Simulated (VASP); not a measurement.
Calculation: PBEsol GGA, VASP's PBE PAW potentials (set 64) (plane waves; VASP).

VASP ran on this input.

### KPOINTS
```
Regular mesh
0
G
 6 6 6
```

### INCAR
```
GGA = PS
ISIF = 3
LMAXMIX = 4   # l cut-off of mixed one-centre charges
ENCUT = 620   # plane-wave cut-off (eV)
LCHARG = .FALSE.
LASPH = .TRUE.
NELM = 100   # most electronic steps
SIGMA = 0.05   # width (eV)
EDIFF = 1E-6   # SCF stop (eV)
LATTICE_CONSTRAINTS = .FALSE. .FALSE. .TRUE.
ISMEAR = 0
LWAVE = .FALSE.
NSW = 30   # most ionic steps
IBRION = 2
ALGO = Normal   # blocked Davidson
PREC = Accurate
LREAL = .FALSE.   # projection in real space or not
EDIFFG = -0.01
SYSTEM = BaTiO3
```

POSCAR:
```
BaTiO3
1
    3.8493218648     0.0000000000     0.0000000000
    0.0000000000     3.8495913651     0.0000000000
    0.0000000000     0.0000000000     4.1620530973
Ba Ti O
1 1 3
Direct
  0.0000000000   0.0000000000   0.0049815169
  0.5000000000   0.5000000000   0.5222209630
  0.5000000000   0.5000000000   0.9749268066
  0.0000000000   0.5000000000   0.4865643564
  0.5000000000   0.0000000000   0.4876823572
```

POTCAR, in this order: Ba_sv Ti_sv O (PBE.64 set). Program: vasp_std.

The run wrote:

File OSZICAR:
```
...
       N       E                     dE             d eps       ncg     rms          rms(c)
DAV:   1    -0.419002073056E+02    0.36059E-04   -0.53857E-02  3448   0.260E+00    0.496E-02
DAV:   2    -0.419004239190E+02   -0.21661E-03   -0.26992E-03  3208   0.400E-01    0.313E-02
DAV:   3    -0.419004227746E+02    0.11444E-05   -0.10306E-04  4248   0.737E-02    0.174E-02
DAV:   4    -0.419004205044E+02    0.22702E-05   -0.15102E-05  4624   0.360E-02    0.961E-03
DAV:   5    -0.419004201142E+02    0.39016E-06   -0.31744E-06  2864   0.161E-02
  10 F= -.41900420E+02 E0= -.41900420E+02  d E =-.177416E-03
       N       E                     dE             d eps       ncg     rms          rms(c)
DAV:   1    -0.419003936333E+02    0.26871E-04   -0.18369E-02  3448   0.152E+00    0.293E-02
DAV:   2    -0.419004676766E+02   -0.74043E-04   -0.92058E-04  3232   0.234E-01    0.186E-02
DAV:   3    -0.419004672967E+02    0.37996E-06   -0.34797E-05  4232   0.427E-02    0.104E-02
DAV:   4    -0.419004665079E+02    0.78880E-06   -0.49956E-06  3784   0.208E-02
  11 F= -.41900467E+02 E0= -.41900467E+02  d E =-.223810E-03
       N       E                     dE             d eps       ncg     rms          rms(c)
DAV:   1    -0.419001510669E+02    0.31623E-03   -0.73366E-02  3448   0.304E+00    0.585E-02
DAV:   2    -0.419004454984E+02   -0.29443E-03   -0.36774E-03  3224   0.467E-01    0.372E-02
DAV:   3    -0.419004439245E+02    0.15739E-05   -0.14007E-04  4232   0.859E-02    0.208E-02
DAV:   4    -0.419004408990E+02    0.30255E-05   -0.20845E-05  4640   0.420E-02    0.114E-02
DAV:   5    -0.419004404070E+02    0.49201E-06   -0.44136E-06  3328   0.189E-02
  12 F= -.41900440E+02 E0= -.41900440E+02  d E =-.197709E-03
       N       E                     dE             d eps       ncg     rms          rms(c)
DAV:   1    -0.419003411942E+02    0.99705E-04   -0.34046E-02  3448   0.207E+00    0.390E-02
DAV:   2    -0.419004774578E+02   -0.13626E-03   -0.17111E-03  3216   0.319E-01    0.246E-02
DAV:   3    -0.419004764975E+02    0.96037E-06   -0.64723E-05  4224   0.586E-02    0.137E-02
DAV:   4    -0.419004750845E+02    0.14129E-05   -0.97933E-06  4368   0.288E-02    0.738E-03
DAV:   5    -0.419004749890E+02    0.95513E-07   -0.18783E-06  2480   0.129E-02
  13 F= -.41900475E+02 E0= -.41900475E+02  d E =-.232291E-03
       N       E                     dE             d eps       ncg     rms          rms(c)
DAV:   1    -0.419007794608E+02   -0.30438E-03   -0.37916E-02  3072   0.170E+00    0.141E-01
DAV:   2    -0.419006275082E+02    0.15195E-03   -0.15191E-03  3520   0.332E-01    0.647E-02
DAV:   3    -0.419005561509E+02    0.71357E-04   -0.33867E-04  4488   0.139E-01    0.187E-02
DAV:   4    -0.419005540921E+02    0.20588E-05   -0.55421E-05  4544   0.480E-02    0.130E-02
DAV:   5    -0.419005540605E+02    0.31559E-07   -0.52105E-06  4016   0.221E-02
  14 F= -.41900554E+02 E0= -.41900554E+02  d E =-.790715E-04
       N       E                     dE             d eps       ncg     rms          rms(c)
DAV:   1    -0.419005944242E+02   -0.40332E-04   -0.84506E-03  3072   0.800E-01    0.655E-02
DAV:   2    -0.419005599432E+02    0.34481E-04   -0.33048E-04  3608   0.153E-01    0.299E-02
DAV:   3    -0.419005447627E+02    0.15180E-04   -0.76375E-05  4616   0.669E-02    0.937E-03
DAV:   4    -0.419005444671E+02    0.29566E-06   -0.11098E-05  4096   0.221E-02    0.639E-03
DAV:   5    -0.419005444333E+02    0.33769E-07   -0.94868E-07  2424   0.962E-03
  15 F= -.41900544E+02 E0= -.41900544E+02  d E =-.694443E-04
       N       E                     dE             d eps       ncg     rms          rms(c)
DAV:   1    -0.419005623596E+02   -0.17893E-04   -0.16621E-03  3072   0.356E-01    0.302E-02
DAV:   2    -0.419005553872E+02    0.69724E-05   -0.69343E-05  3536   0.718E-02    0.139E-02
DAV:   3    -0.419005519126E+02    0.34746E-05   -0.14610E-05  4504   0.284E-02    0.400E-03
DAV:   4    -0.419005518387E+02    0.73915E-07   -0.23610E-06  2952   0.106E-02
  16 F= -.41900552E+02 E0= -.41900552E+02  d E =-.768497E-04
       N       E                     dE             d eps       ncg     rms          rms(c)
DAV:   1    -0.419005581995E+02   -0.62869E-05   -0.67237E-04  3072   0.228E-01    0.189E-02
DAV:   2    -0.419005550865E+02    0.31130E-05   -0.26561E-05  3600   0.443E-02    0.856E-03
DAV:   3    -0.419005538461E+02    0.12404E-05   -0.65821E-06  4256   0.189E-02    0.277E-03
DAV:   4    -0.419005539218E+02   -0.75744E-07   -0.97921E-07  2320   0.678E-03
  17 F= -.41900554E+02 E0= -.41900554E+02  d E =-.789328E-04
       N       E                     dE             d eps       ncg     rms          rms(c)
DAV:   1    -0.419005551427E+02   -0.12966E-05   -0.15679E-04  3072   0.110E-01    0.915E-03
DAV:   2    -0.419005544028E+02    0.73989E-06   -0.61027E-06  3416   0.214E-02
  18 F= -.41900554E+02 E0= -.41900554E+02  d E =-.794138E-04
       N       E                     dE             d eps       ncg     rms          rms(c)
DAV:   1    -0.419005542967E+02    0.84597E-06   -0.37455E-05  3072   0.533E-02    0.487E-03
DAV:   2    -0.419005540736E+02    0.22312E-06   -0.14146E-06  2776   0.109E-02
  19 F= -.41900554E+02 E0= -.41900554E+02  d E =-.790846E-04
       N       E                     dE             d eps       ncg     rms          rms(c)
DAV:   1    -0.419005863230E+02   -0.32026E-04   -0.28141E-03  3072   0.484E-01    0.355E-02
DAV:   2    -0.419005765406E+02    0.97824E-05   -0.16138E-04  3440   0.109E-01    0.175E-02
DAV:   3    -0.419005724832E+02    0.40574E-05   -0.27019E-05  4448   0.340E-02    0.737E-03
DAV:   4    -0.419005715747E+02    0.90855E-06   -0.51720E-06  3912   0.196E-02
  20 F= -.41900572E+02 E0= -.41900572E+02  d E =-.175011E-04
       N       E                     dE             d eps       ncg     rms          rms(c)
DAV:   1    -0.419007500158E+02   -0.17753E-03   -0.25131E-02  3072   0.145E+00    0.106E-01
DAV:   2    -0.419006527065E+02    0.97309E-04   -0.14513E-03  3408   0.327E-01    0.529E-02
DAV:   3    -0.419006151684E+02    0.37538E-04   -0.25141E-04  4488   0.104E-01    0.221E-02
DAV:   4    -0.419006077121E+02    0.74563E-05   -0.51497E-05  4984   0.603E-02    0.164E-02
DAV:   5    -0.419006070136E+02    0.69850E-06   -0.75111E-06  4360   0.244E-02
  21 F= -.41900607E+02 E0= -.41900607E+02  d E =-.529400E-04
       N       E                     dE             d eps       ncg     rms          rms(c)
DAV:   1    -0.419011599537E+02   -0.55224E-03   -0.10002E-01  3072   0.289E+00    0.210E-01
DAV:   2    -0.419007891454E+02    0.37081E-03   -0.57850E-03  3408   0.654E-01    0.105E-01
DAV:   3    -0.419006443841E+02    0.14476E-03   -0.98813E-04  4488   0.207E-01    0.441E-02
DAV:   4    -0.419006144949E+02    0.29889E-04   -0.20363E-04  4992   0.121E-01    0.323E-02
DAV:   5    -0.419006129284E+02    0.15665E-05   -0.30025E-05  4448   0.484E-02    0.146E-02
DAV:   6    -0.419006131526E+02   -0.22412E-06   -0.11662E-05  4824   0.219E-02    0.748E-03
DAV:   7    -0.419006129544E+02    0.19820E-06   -0.14011E-06  2896   0.988E-03
  22 F= -.41900613E+02 E0= -.41900613E+02  d E =-.588808E-04
       N       E                     dE             d eps       ncg     rms          rms(c)
DAV:   1    -0.419006529581E+02   -0.39806E-04   -0.64644E-03  3072   0.735E-01    0.542E-02
DAV:   2    -0.419006279193E+02    0.25039E-04   -0.37774E-04  3480   0.167E-01    0.269E-02
DAV:   3    -0.419006182855E+02    0.96338E-05   -0.64260E-05  4432   0.529E-02    0.114E-02
DAV:   4    -0.419006164406E+02    0.18449E-05   -0.13145E-05  4880   0.309E-02    0.799E-03
DAV:   5    -0.419006166599E+02   -0.21929E-06   -0.17009E-06  2792   0.124E-02
  23 F= -.41900617E+02 E0= -.41900617E+02  d E =-.625863E-04
```

### OUTCAR
```
------------------------ aborting loop because EDIFF is reached ----------------------------------------
  FORCE on cell =-STRESS in cart. coord.  units (eV):
  Direction    XX          YY          ZZ          XY          YZ          ZX
  --------------------------------------------------------------------------------------
  Total        3.3253617      3.3231948     -0.0083348      0.0000000      0.0000000      0.0000000
  in kB       83.7606838     83.7061018     -0.2099419      0.0000000      0.0000000      0.0000000
  external PRESSURE =      55.7522812 kB  Pullay stress =       0.0000000 kB
  volume of cell :       63.61
      direct lattice vectors                 reciprocal lattice vectors
     3.849321865  0.000000000  0.000000000     0.259786018  0.000000000  0.000000000
     0.000000000  3.849591365  0.000000000     0.000000000  0.259767831  0.000000000
     0.000000000  0.000000000  4.292501006     0.000000000  0.000000000  0.232964418
 POSITION                                       TOTAL-FORCE (eV/Angst)
 -----------------------------------------------------------------------------------
      0.00000      0.00000      0.08012         0.000000      0.000000     -0.003182
      1.92466      1.92480      2.30589         0.000000      0.000000      0.002954
      1.92466      1.92480      4.11669         0.000000      0.000000      0.009737
      0.00000      1.92480      2.06334         0.000000      0.000000     -0.004121
      1.92466      0.00000      2.06380         0.000000      0.000000     -0.005388
 -----------------------------------------------------------------------------------
    total drift:                                0.000000     -0.000000     -0.000408
  FREE ENERGIE OF THE ION-ELECTRON SYSTEM (eV)
  ---------------------------------------------------
  free  energy   TOTEN  =       -41.9006166599 eV

  energy  without entropy=      -41.9006166599  energy(sigma->0) =      -41.90061666

 reached required accuracy - stopping structural energy minimisation
```
(Selected blocks of OUTCAR.)

**CONTCAR**
```
BaTiO3
   1.00000000000000
     3.8493218647999998    0.0000000000000000    0.0000000000000000
     0.0000000000000000    3.8495913651000002    0.0000000000000000
     0.0000000000000000    0.0000000000000000    4.2925010059135884
  Ba              Ti              O
     1     1     3
Direct
     0.0000000000000000    0.0000000000000000    0.0186661625185791
     0.5000000000000000    0.5000000000000000    0.5371897448831200
     0.5000000000000000    0.5000000000000000    0.9590415780587392
     0.0000000000000000    0.5000000000000000    0.4806854041212303
     0.5000000000000000    0.0000000000000000    0.4807931105183423
```

Energy and stress use the plane-wave basis of the starting cell.

The compound is BaTiO3 in the tetragonal perovskite structure. This cell is a film held at an in-plane strain of -3 % and -3 %. Symmetry was kept, so distortions that lower it aren't found.
